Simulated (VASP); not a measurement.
Here is the system:

```
Al31O48
1.0
    9.17585    -4.80660     0.00041
    9.17585     4.80660     0.00041
    6.65764     0.00000     7.93570
Al O
31 48
Direct
  0.17600   0.17600   0.17600
  0.07400   0.07400   0.07400
  0.32359   0.32085   0.32699
  0.42600   0.42600   0.92600
  0.17600   0.17600   0.67600
  0.07400   0.07400   0.57400
  0.32400   0.32400   0.82400
  0.42600   0.92600   0.42600
  0.17600   0.67600   0.17600
  0.07400   0.57400   0.07400
  0.32400   0.82400   0.32400
  0.42600   0.92600   0.92600
  0.17600   0.67600   0.67600
  0.07854   0.57110   0.56790
  0.32400   0.82400   0.82400
  0.92600   0.42600   0.42600
  0.67600   0.17600   0.17600
  0.57400   0.07400   0.07400
  0.82400   0.32400   0.32400
  0.92600   0.42600   0.92600
  0.67600   0.17600   0.67600
  0.56946   0.07735   0.57445
  0.82400   0.32400   0.82400
  0.92600   0.92600   0.42600
  0.67600   0.67600   0.17600
  0.57637   0.57210   0.07260
  0.82400   0.82400   0.32400
  0.92600   0.92600   0.92600
  0.67600   0.67600   0.67600
  0.57400   0.57400   0.57400
  0.82400   0.82400   0.82400
  0.22200   0.02800   0.37500
  0.02800   0.37500   0.22200
  0.27800   0.47200   0.12500
  0.12500   0.27800   0.47200
  0.47200   0.12500   0.27800
  0.37500   0.22200   0.02800
  0.22200   0.02800   0.87500
  0.02800   0.37500   0.72200
  0.28056   0.46409   0.62632
  0.12500   0.27800   0.97200
  0.47200   0.12500   0.77800
  0.37400   0.22518   0.53053
  0.21735   0.52929   0.37542
  0.02800   0.87500   0.22200
  0.27800   0.97200   0.12500
  0.12500   0.77800   0.47200
  0.48030   0.62477   0.27331
  0.37500   0.72200   0.02800
  0.22200   0.52800   0.87500
  0.02800   0.87500   0.72200
  0.27800   0.97200   0.62500
  0.12500   0.77800   0.97200
  0.47200   0.62500   0.77800
  0.37500   0.72200   0.52800
  0.72200   0.02800   0.37500
  0.53468   0.37202   0.21870
  0.77800   0.47200   0.12500
  0.62863   0.27392   0.47173
  0.97200   0.12500   0.27800
  0.87500   0.22200   0.02800
  0.72200   0.02800   0.87500
  0.52800   0.37500   0.72200
  0.77800   0.47200   0.62500
  0.62500   0.27800   0.97200
  0.97200   0.12500   0.77800
  0.87500   0.22200   0.52800
  0.72200   0.52800   0.37500
  0.52800   0.87500   0.22200
  0.77800   0.97200   0.12500
  0.62500   0.77800   0.47200
  0.97200   0.62500   0.27800
  0.87500   0.72200   0.02800
  0.72200   0.52800   0.87500
  0.52800   0.87500   0.72200
  0.77800   0.97200   0.62500
  0.62500   0.77800   0.97200
  0.97200   0.62500   0.77800
  0.87500   0.72200   0.52800
```
Cell charge +2.

These are PBE GGA, VASP's PBE PAW potentials (set 64) (plane waves; VASP) values and carry that method's errors. Numerical set-up: PREC = Normal, LREAL = Auto, ISYM = 0, NELECT = 379.0, EDIFF = 1E-5, 400 eV cut-off, 1×1×1 Γ-centred mesh, Gaussian smearing of 0.050 eV, potentials Al O. Starting moments (MAGMOM): 79*0.0380. The cell's moment is fixed (NUPDOWN = 3).

At this cut-off the stress carries a Pulay error, which pulls relaxed volumes low. The cell is charged, with a uniform compensating background. The supercell is sampled at Γ alone, which is coarse: total energies, pressure and levels can be off, energies of defects by several tenths of an eV.

### Question
The ions are relaxed. What does this cell relax into?

### Answer

```
Al31O48
1.0
    9.17585    -4.80660     0.00041
    9.17585     4.80660     0.00041
    6.65764     0.00000     7.93570
Al O
31 48
Direct
  0.17676   0.17596   0.17652
  0.07440   0.07399   0.07415
  0.32595   0.32574   0.32529
  0.42450   0.42859   0.92532
  0.16697   0.17615   0.68275
  0.07422   0.07436   0.57205
  0.32556   0.32062   0.82607
  0.42896   0.92567   0.42400
  0.17649   0.68334   0.16582
  0.07539   0.57123   0.07376
  0.32178   0.82567   0.32504
  0.42644   0.92631   0.92578
  0.17804   0.67724   0.67684
  0.07929   0.57308   0.57008
  0.32781   0.82317   0.82214
  0.92561   0.42346   0.42927
  0.68272   0.16716   0.17602
  0.57233   0.07408   0.07452
  0.82645   0.32502   0.32073
  0.92624   0.42555   0.92644
  0.67701   0.17757   0.67812
  0.57051   0.07973   0.57308
  0.82244   0.32699   0.82347
  0.92660   0.92573   0.42562
  0.67845   0.67685   0.17717
  0.57372   0.56976   0.07998
  0.82295   0.82272   0.32751
  0.92704   0.92676   0.92694
  0.67658   0.67641   0.67669
  0.57406   0.57385   0.57407
  0.82606   0.82537   0.82505
  0.22193   0.02810   0.37516
  0.02873   0.37457   0.22182
  0.27882   0.47205   0.12399
  0.12458   0.27872   0.47184
  0.47186   0.12437   0.27877
  0.37522   0.22131   0.02853
  0.22104   0.02747   0.87591
  0.02788   0.37631   0.72121
  0.26081   0.47420   0.64146
  0.12500   0.27806   0.97243
  0.47085   0.12521   0.77772
  0.37183   0.20558   0.53119
  0.20363   0.53192   0.37090
  0.02766   0.87578   0.22050
  0.27881   0.97203   0.12460
  0.12607   0.77735   0.46962
  0.47583   0.64166   0.26004
  0.37712   0.72074   0.02763
  0.22235   0.52929   0.87583
  0.02949   0.87559   0.72121
  0.27937   0.97078   0.62420
  0.12658   0.77935   0.96949
  0.47228   0.62545   0.77745
  0.37577   0.72087   0.52706
  0.72104   0.02773   0.37649
  0.53128   0.37118   0.20673
  0.77835   0.47033   0.12525
  0.64225   0.26024   0.47474
  0.97291   0.12433   0.27816
  0.87615   0.22059   0.02756
  0.72208   0.02853   0.87595
  0.52725   0.37545   0.72134
  0.77767   0.47202   0.62556
  0.62440   0.27892   0.97073
  0.96992   0.12611   0.77914
  0.87624   0.22177   0.52970
  0.72154   0.52705   0.37549
  0.52998   0.87598   0.22198
  0.77954   0.96969   0.12621
  0.62535   0.77760   0.47232
  0.97004   0.62397   0.27970
  0.87671   0.72108   0.02911
  0.72211   0.52822   0.87595
  0.52876   0.87566   0.72203
  0.77933   0.97116   0.62532
  0.62640   0.77894   0.97070
  0.97169   0.62535   0.77841
  0.87568   0.72189   0.52850
```
Cell charge +2. The cell ends with 3.00 μB, on the first 30 sites 0.00 0.00 0.00 0.00 0.00 0.00 0.00 0.00 0.00 0.00 0.00 0.00 0.00 0.00 0.00 0.00 0.00 0.00 0.00 0.00 0.00 -0.01 0.00 0.00 0.00 -0.01 0.00 0.00 0.00 0.00 μB.

### Question
How much energy does the relaxation gain?

### Answer
The energy (σ→0) changes by -11.9 meV/atom, in 12 ionic steps.

```tsv
step	E(σ→0) (eV)	max force (eV/Å)	pressure (GPa)	volume (Å³)
1	-594.2136	1.806	-11.44	699.98
2	-594.8296	0.828	-11.10	699.98
3	-594.8454	0.824	-11.00	699.98
4	-595.0586	0.336	-10.66	699.98
5	-595.0626	0.305	-10.61	699.98
6	-595.1255	0.229	-10.44	699.98
7	-595.1259	0.225	-10.42	699.98
8	-595.1442	0.099	-10.37	699.98
9	-595.1446	0.111	-10.35	699.98
10	-595.1501	0.042	-10.31	699.98
11	-595.1504	0.055	-10.30	699.98
12	-595.1524	0.029	-10.28	699.98
```

The cell is a supercell with a defect, built from Al2O3 (corundum): vac_Al, charge +2.
